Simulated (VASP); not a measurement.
All values below come from PBE GGA, VASP's PBE PAW potentials (set 64) (plane waves; VASP 6.6.1).

VASP ran on this input.

File KPOINTS:
```
Automatic mesh
0
Gamma
1 1 1
0 0 0
```

**INCAR**
```
ALGO = Fast
EDIFF = 1E-5
EDIFFG = -0.03
ENCUT = 400
GGA = PE
IBRION = 2
ISIF = 2
ISMEAR = 0
ISYM = 0
LASPH = .TRUE.
LCHARG = .FALSE.
LMAXMIX = 4
LREAL = Auto
LWAVE = .TRUE.
NELECT = 298.0
NELM = 100
NELMIN = 4
NSW = 60
PREC = Normal
SIGMA = 0.05
SYSTEM = CaGa35N36
```

### POSCAR
```
CaGa35N36
1
    4.8683178927    -8.4321738171     0.0000000000
    4.8683178927     8.4321738171     0.0000000000
    0.0000000000     0.0000000000    10.5562839806
Ga N Ca
35 36 1
Direct
  0.2222220000   0.1111110000   0.2500000000
  0.1111110000   0.2222220000   0.0000000000
  0.2222220000   0.1111110000   0.7500000000
  0.1075820000   0.2211740000   0.4992540000
  0.2161800000   0.4414330000   0.2457970000
  0.1111110000   0.5555560000   0.0000000000
  0.2260990000   0.4435850000   0.7485860000
  0.1102450000   0.5540330000   0.5045960000
  0.2222220000   0.7777780000   0.2500000000
  0.1111110000   0.8888890000   0.0000000000
  0.2222220000   0.7777780000   0.7500000000
  0.1111110000   0.8888890000   0.5000000000
  0.5555560000   0.1111110000   0.2500000000
  0.4444440000   0.2222220000   0.0000000000
  0.5555560000   0.1111110000   0.7500000000
  0.4461440000   0.2185300000   0.4976840000
  0.5575120000   0.4476160000   0.2539430000
  0.4444440000   0.5555560000   0.0000000000
  0.5498240000   0.4400290000   0.7534860000
  0.5602940000   0.7819460000   0.2489580000
  0.4444440000   0.8888890000   0.0000000000
  0.5493940000   0.7740510000   0.7528080000
  0.4446970000   0.8860930000   0.4977150000
  0.8888890000   0.1111110000   0.2500000000
  0.7777780000   0.2222220000   0.0000000000
  0.8888890000   0.1111110000   0.7500000000
  0.7777780000   0.2222220000   0.5000000000
  0.8888890000   0.4444440000   0.2500000000
  0.7777780000   0.5555560000   0.0000000000
  0.8888890000   0.4444440000   0.7500000000
  0.7758290000   0.5530480000   0.4974090000
  0.8888890000   0.7777780000   0.2500000000
  0.7777780000   0.8888890000   0.0000000000
  0.8888890000   0.7777780000   0.7500000000
  0.7772860000   0.8904000000   0.5000870000
  0.2222220000   0.1111110000   0.4385000000
  0.1111110000   0.2222220000   0.1885000000
  0.2222220000   0.1111110000   0.9385000000
  0.1111110000   0.2222220000   0.6885000000
  0.2230530000   0.4445900000   0.4340300000
  0.1111110000   0.5555560000   0.1885000000
  0.2222220000   0.4444440000   0.9385000000
  0.1111110000   0.5555560000   0.6885000000
  0.2222220000   0.7777780000   0.4385000000
  0.1111110000   0.8888890000   0.1885000000
  0.2222220000   0.7777780000   0.9385000000
  0.1111110000   0.8888890000   0.6885000000
  0.5555560000   0.1111110000   0.4385000000
  0.4444440000   0.2222220000   0.1885000000
  0.5555560000   0.1111110000   0.9385000000
  0.4444440000   0.2222220000   0.6885000000
  0.5519610000   0.4441200000   0.4357410000
  0.4444440000   0.5555560000   0.1885000000
  0.5555560000   0.4444440000   0.9385000000
  0.4470490000   0.5578830000   0.6904340000
  0.5553230000   0.7724720000   0.4391340000
  0.4444440000   0.8888890000   0.1885000000
  0.5555560000   0.7777780000   0.9385000000
  0.4444440000   0.8888890000   0.6885000000
  0.8888890000   0.1111110000   0.4385000000
  0.7777780000   0.2222220000   0.1885000000
  0.8888890000   0.1111110000   0.9385000000
  0.7777780000   0.2222220000   0.6885000000
  0.8888890000   0.4444440000   0.4385000000
  0.7777780000   0.5555560000   0.1885000000
  0.8888890000   0.4444440000   0.9385000000
  0.7777780000   0.5555560000   0.6885000000
  0.8888890000   0.7777780000   0.4385000000
  0.7777780000   0.8888890000   0.1885000000
  0.8888890000   0.7777780000   0.9385000000
  0.7777780000   0.8888890000   0.6885000000
  0.4397140000   0.5552520000   0.4992920000
```

POTCAR, in this order: Ga N Ca_sv (PBE.64 set). Program: vasp_gam.

What VASP printed:

**OSZICAR**
```
...
RMM:   5    -0.419172931167E+03   -0.96161E-05   -0.16069E-04   464   0.249E-02    0.103E-02
RMM:   6    -0.419172933702E+03   -0.25356E-05   -0.52635E-05   315   0.122E-02
  10 F= -.41917293E+03 E0= -.41917293E+03  d E =-.560278E-02
       N       E                     dE             d eps       ncg     rms          rms(c)
DAV:   1    -0.419173166474E+03   -0.23531E-03   -0.13179E-01   424   0.926E-01    0.627E-02
RMM:   2    -0.419173319776E+03   -0.15330E-03   -0.21453E-03   375   0.107E-01    0.285E-02
RMM:   3    -0.419173340927E+03   -0.21152E-04   -0.39898E-04   434   0.413E-02    0.204E-02
RMM:   4    -0.419173335130E+03    0.57973E-05   -0.65409E-05   367   0.174E-02
  11 F= -.41917334E+03 E0= -.41917334E+03  d E =-.600420E-02
       N       E                     dE             d eps       ncg     rms          rms(c)
DAV:   1    -0.419174837747E+03   -0.14968E-02   -0.73800E-01   376   0.218E+00    0.150E-01
RMM:   2    -0.419175735918E+03   -0.89817E-03   -0.12409E-02   372   0.253E-01    0.687E-02
RMM:   3    -0.419175847677E+03   -0.11176E-03   -0.22746E-03   418   0.976E-02    0.493E-02
RMM:   4    -0.419175808828E+03    0.38849E-04   -0.38063E-04   394   0.415E-02    0.156E-02
RMM:   5    -0.419175815075E+03   -0.62464E-05   -0.10578E-04   411   0.196E-02    0.798E-03
RMM:   6    -0.419175816461E+03   -0.13862E-05   -0.32636E-05   263   0.956E-03
  12 F= -.41917582E+03 E0= -.41917582E+03  d E =-.248133E-02
       N       E                     dE             d eps       ncg     rms          rms(c)
DAV:   1    -0.419175831625E+03   -0.16550E-04   -0.70440E-03   424   0.212E-01    0.150E-02
RMM:   2    -0.419175841018E+03   -0.93937E-05   -0.12140E-04   364   0.247E-02    0.694E-03
RMM:   3    -0.419175842249E+03   -0.12307E-05   -0.21395E-05   246   0.981E-03    0.465E-03
RMM:   4    -0.419175842211E+03    0.38042E-07   -0.52866E-06   225   0.451E-03
  13 F= -.41917584E+03 E0= -.41917584E+03  d E =-.250708E-02
       N       E                     dE             d eps       ncg     rms          rms(c)
DAV:   1    -0.419176283921E+03   -0.44167E-03   -0.55519E-01   372   0.191E+00    0.132E-01
RMM:   2    -0.419177021003E+03   -0.73708E-03   -0.95030E-03   372   0.218E-01    0.545E-02
RMM:   3    -0.419177104708E+03   -0.83705E-04   -0.15791E-03   415   0.829E-02    0.405E-02
RMM:   4    -0.419177073570E+03    0.31138E-04   -0.26255E-04   391   0.353E-02    0.127E-02
RMM:   5    -0.419177077737E+03   -0.41671E-05   -0.67924E-05   353   0.164E-02
  14 F= -.41917708E+03 E0= -.41917708E+03  d E =-.123553E-02
       N       E                     dE             d eps       ncg     rms          rms(c)
DAV:   1    -0.419177079706E+03   -0.61366E-05   -0.42456E-04   416   0.529E-02    0.566E-03
RMM:   2    -0.419177080853E+03   -0.11463E-05   -0.15688E-05   230   0.935E-03    0.335E-03
RMM:   3    -0.419177080898E+03   -0.45522E-07   -0.28724E-06   221   0.387E-03    0.198E-03
RMM:   4    -0.419177080913E+03   -0.14705E-07   -0.86263E-07   153   0.210E-03
  15 F= -.41917708E+03 E0= -.41917708E+03  d E =-.123870E-02
       N       E                     dE             d eps       ncg     rms          rms(c)
DAV:   1    -0.419177211365E+03   -0.13047E-03   -0.16109E-01   376   0.102E+00    0.796E-02
RMM:   2    -0.419177450176E+03   -0.23881E-03   -0.31490E-03   373   0.128E-01    0.351E-02
RMM:   3    -0.419177477954E+03   -0.27778E-04   -0.53704E-04   423   0.477E-02    0.245E-02
RMM:   4    -0.419177468427E+03    0.95265E-05   -0.91336E-05   386   0.208E-02
  16 F= -.41917747E+03 E0= -.41917747E+03  d E =-.387515E-03
       N       E                     dE             d eps       ncg     rms          rms(c)
DAV:   1    -0.419177486762E+03   -0.88076E-05   -0.71882E-03   408   0.217E-01    0.161E-02
RMM:   2    -0.419177495866E+03   -0.91047E-05   -0.12714E-04   365   0.257E-02    0.695E-03
RMM:   3    -0.419177495982E+03   -0.11620E-06   -0.16038E-05   232   0.912E-03    0.406E-03
RMM:   4    -0.419177495651E+03    0.33147E-06   -0.30898E-06   221   0.389E-03
  17 F= -.41917750E+03 E0= -.41917750E+03  d E =-.414738E-03
       N       E                     dE             d eps       ncg     rms          rms(c)
DAV:   1    -0.419177502184E+03   -0.62016E-05   -0.85956E-02   376   0.738E-01    0.575E-02
RMM:   2    -0.419177627367E+03   -0.12518E-03   -0.16779E-03   373   0.930E-02    0.253E-02
RMM:   3    -0.419177642326E+03   -0.14959E-04   -0.28239E-04   429   0.348E-02    0.167E-02
RMM:   4    -0.419177638985E+03    0.33406E-05   -0.47995E-05   303   0.145E-02
  18 F= -.41917764E+03 E0= -.41917764E+03  d E =-.143334E-03
       N       E                     dE             d eps       ncg     rms          rms(c)
DAV:   1    -0.419177656317E+03   -0.13991E-04   -0.66950E-03   392   0.207E-01    0.154E-02
RMM:   2    -0.419177665071E+03   -0.87541E-05   -0.12310E-04   358   0.252E-02    0.663E-03
RMM:   3    -0.419177665386E+03   -0.31504E-06   -0.16146E-05   230   0.908E-03    0.399E-03
RMM:   4    -0.419177665119E+03    0.26744E-06   -0.30222E-06   218   0.388E-03
  19 F= -.41917767E+03 E0= -.41917767E+03  d E =-.169468E-03
       N       E                     dE             d eps       ncg     rms          rms(c)
DAV:   1    -0.419177660861E+03    0.45246E-05   -0.61680E-02   376   0.617E-01    0.462E-02
RMM:   2    -0.419177747076E+03   -0.86215E-04   -0.11676E-03   374   0.768E-02    0.201E-02
RMM:   3    -0.419177759989E+03   -0.12913E-04   -0.20839E-04   388   0.291E-02    0.137E-02
RMM:   4    -0.419177757709E+03    0.22804E-05   -0.30487E-05   251   0.117E-02
  20 F= -.41917776E+03 E0= -.41917776E+03  d E =-.925901E-04
       N       E                     dE             d eps       ncg     rms          rms(c)
DAV:   1    -0.419177763399E+03   -0.34096E-05   -0.35295E-03   392   0.148E-01    0.104E-02
RMM:   2    -0.419177768042E+03   -0.46429E-05   -0.63504E-05   276   0.178E-02    0.463E-03
RMM:   3    -0.419177768290E+03   -0.24842E-06   -0.80235E-06   220   0.667E-03    0.280E-03
RMM:   4    -0.419177768164E+03    0.12591E-06   -0.16214E-06   190   0.284E-03
  21 F= -.41917777E+03 E0= -.41917777E+03  d E =-.103045E-03
       N       E                     dE             d eps       ncg     rms          rms(c)
DAV:   1    -0.419177728994E+03    0.39296E-04   -0.51892E-02   376   0.563E-01    0.422E-02
RMM:   2    -0.419177803149E+03   -0.74154E-04   -0.98038E-04   373   0.700E-02    0.181E-02
RMM:   3    -0.419177815424E+03   -0.12275E-04   -0.18171E-04   373   0.266E-02    0.126E-02
RMM:   4    -0.419177813404E+03    0.20200E-05   -0.24252E-05   243   0.106E-02
  22 F= -.41917781E+03 E0= -.41917781E+03  d E =-.452398E-04
       N       E                     dE             d eps       ncg     rms          rms(c)
DAV:   1    -0.419177827911E+03   -0.12487E-04   -0.66068E-03   376   0.201E-01    0.143E-02
RMM:   2    -0.419177837136E+03   -0.92253E-05   -0.11991E-04   340   0.245E-02    0.622E-03
RMM:   3    -0.419177837974E+03   -0.83785E-06   -0.16703E-05   215   0.903E-03    0.397E-03
RMM:   4    -0.419177837806E+03    0.16813E-06   -0.28717E-06   197   0.378E-03
  23 F= -.41917784E+03 E0= -.41917784E+03  d E =-.696420E-04
       N       E                     dE             d eps       ncg     rms          rms(c)
DAV:   1    -0.419177865196E+03   -0.27222E-04   -0.22146E-02   376   0.367E-01    0.283E-02
RMM:   2    -0.419177897600E+03   -0.32404E-04   -0.42773E-04   372   0.463E-02    0.121E-02
RMM:   3    -0.419177902335E+03   -0.47351E-05   -0.75750E-05   313   0.175E-02    0.817E-03
RMM:   4    -0.419177901456E+03    0.87898E-06   -0.11125E-05   230   0.726E-03
  24 F= -.41917790E+03 E0= -.41917790E+03  d E =-.636497E-04
```

File OUTCAR:
```
------------------------ aborting loop because EDIFF is reached ----------------------------------------
  FORCE on cell =-STRESS in cart. coord.  units (eV):
  Direction    XX          YY          ZZ          XY          YZ          ZX
  --------------------------------------------------------------------------------------
  Total       39.3699320     39.6874832     31.2597199     -0.0500162      0.0049378     -0.0069897
  in kB       72.7806126     73.3676488     57.7877952     -0.0924617      0.0091281     -0.0129213
  external PRESSURE =      67.9786855 kB  Pullay stress =       0.0000000 kB
  volume of cell :      866.68
      direct lattice vectors                 reciprocal lattice vectors
     4.868317893 -8.432173817  0.000000000     0.102704879 -0.059296690  0.000000000
     4.868317893  8.432173817  0.000000000     0.102704879  0.059296690  0.000000000
     0.000000000  0.000000000 10.556283981     0.000000000  0.000000000  0.094730305
  FREE ENERGIE OF THE ION-ELECTRON SYSTEM (eV)
  ---------------------------------------------------
  free  energy   TOTEN  =      -419.1779014558 eV

  energy  without entropy=     -419.1779014558  energy(sigma->0) =     -419.17790146

 reached required accuracy - stopping structural energy minimisation
```
(Selected blocks of OUTCAR.)

CONTCAR:
```
CaGa35N36
   1.00000000000000
     4.8683178927000004   -8.4321738171000007    0.0000000000000000
     4.8683178927000004    8.4321738171000007    0.0000000000000000
     0.0000000000000000    0.0000000000000000   10.5562839805999999
  Ga              N               Ca
    35    36     1
Direct
     0.2219878596270760    0.1108306959392498    0.2505072977550120
     0.1098299762039415    0.2201410927174986    0.9998803041843316
     0.2220828005770884    0.1109681837335599    0.7488274375173879
     0.1081586491139376    0.2212680111866241    0.4995619490746617
     0.2169825310883957    0.4417642744699199    0.2473816078185997
     0.1097857832588931    0.5561902385120782    0.9998727739636390
     0.2214260251514102    0.4438190471973176    0.7551180940632899
     0.1082533236749938    0.5533314432785524    0.4996269999338859
     0.2220703155144269    0.7777100939883720    0.2504720405259185
     0.1110449112070855    0.8887792972824076    0.9995785411533102
     0.2221283046413126    0.7773918624621602    0.7488789259317437
     0.1108505834018592    0.8886135000496508    0.4995590314362046
     0.5547952323756467    0.1105929507370134    0.2510694535006920
     0.4435157887154076    0.2201126998431724    0.9998913081903141
     0.5554819598478435    0.1108014447835417    0.7492534995728107
     0.4462270571501260    0.2214141387597408    0.4995479729500141
     0.5577025286359490    0.4417118604168909    0.2474306761591911
     0.4443913022441020    0.5554927396953273    0.0006769018130473
     0.5552524512909485    0.4438284136400727    0.7551016489846993
     0.5578552958984921    0.7824936657212840    0.2474613960288906
     0.4436562792713340    0.8899203272106616    0.9998064620129915
     0.5553802093253422    0.7775174907436586    0.7550625393920835
     0.4462713582740307    0.8911962489719399    0.4996241446941406
     0.8889854661945035    0.1106498846279321    0.2510724277063442
     0.7777576133124475    0.2221590543338797    0.0005370819279756
     0.8885245241348351    0.1107704383075755    0.7492564445106549
     0.7775462657442956    0.2219357077246270    0.4985358611419162
     0.8890058161656879    0.4450075300101758    0.2510687531258426
     0.7794740818809647    0.5561532361588243    0.9998009257312072
     0.8885180662564859    0.4440178554192352    0.7492138657645098
     0.7778096869720968    0.5531943331735161    0.4995298128921778
     0.8888633559884414    0.7777259636039117    0.2504728917518357
     0.7796406324560873    0.8899547594932683    0.9998331655135970
     0.8885120207163150    0.7773097189061244    0.7489120473297673
     0.7778556019089948    0.8909619533353295    0.4996476031396499
     0.2222379920986206    0.1113299391303877    0.4388172433219379
     0.1096677688676911    0.2191757466401760    0.1865016278416916
     0.2218642870572097    0.1104800130037678    0.9369236610524834
     0.1110297022240379    0.2223639866178048    0.6887654400844994
     0.1954020572997837    0.4308609165464521    0.4297883038114121
     0.1097017526645570    0.5570496603314343    0.1864734741357991
     0.2195493996076130    0.4430362917487487    0.9433572872815715
     0.1110405232032770    0.5549570151867943    0.6887966058847320
     0.2222740520747967    0.7773080217839548    0.4388174738954793
     0.1109938964499422    0.8887350044977800    0.1880815634151598
     0.2219165449817869    0.7779155011962612    0.9369592222012451
     0.1109126399181039    0.8885732620539275    0.6876306114598829
     0.5548660950996073    0.1105939728966973    0.4387750050767226
     0.4426379130682149    0.2191835014419674    0.1865022886282682
     0.5561936740927269    0.1113770845313566    0.9373422200184246
     0.4445076137046050    0.2223465233817934    0.6887650136039517
     0.5680925780020433    0.4311559019826801    0.4298927877398030
     0.4441640198787745    0.5553440040847253    0.1913583183304420
     0.5565838112906667    0.4430014727440003    0.9433640133141397
     0.4439625418967237    0.5550237205755164    0.7119583782441744
     0.5681675085352290    0.8033166296833353    0.4299374751078049
     0.4427575127662006    0.8899246519043064    0.1864471847052487
     0.5567781977493573    0.7801627778928629    0.9432801632923173
     0.4445763854958835    0.8883260686270731    0.6888035774012912
     0.8887049084643505    0.1103870761033365    0.4387960010991572
     0.7776498991243591    0.2221726953503513    0.1890282471058622
     0.8884073584775756    0.1113802968282922    0.9373559247253879
     0.7775884668221342    0.2219444815502810    0.6872401362521201
     0.8887949365329540    0.4447503946957497    0.4387912750613505
     0.7803190356263816    0.5570432687478822    0.1864973369233425
     0.8883635470206586    0.4436687342413153    0.9373266520592839
     0.7768292863014616    0.5548660058438116    0.6888043602728483
     0.8881422118674112    0.7772511046936675    0.4387918516760296
     0.7803922884497608    0.8899446683029979    0.1864786235264920
     0.8893079226391093    0.7778819046856758    0.9369930002021077
     0.7769612147715952    0.8882430056541908    0.6888332370482376
     0.4436667976539849    0.5550055383835513    0.4966065270068983
```

At this cut-off the stress carries a Pulay error, which pulls relaxed volumes low. The cell is charged, with a uniform compensating background, so its total energy and pressure also depend on the zero of the potential: the pressure printed isn't a physical pressure of the crystal. The supercell is sampled at Γ alone, which is coarse: total energies, pressure and levels can be off, energies of defects by several tenths of an eV.

The cell is a supercell with a defect, built from GaN (wurtzite): Ca_Ga, charge -3. Ca on a Ga site is a single acceptor, which is filled at charge -1. The two further electrons occupy the lowest conduction-band level, so this isn't a true charge state of the defect. The run is not spin-polarised, so no state with unpaired spins was tried.
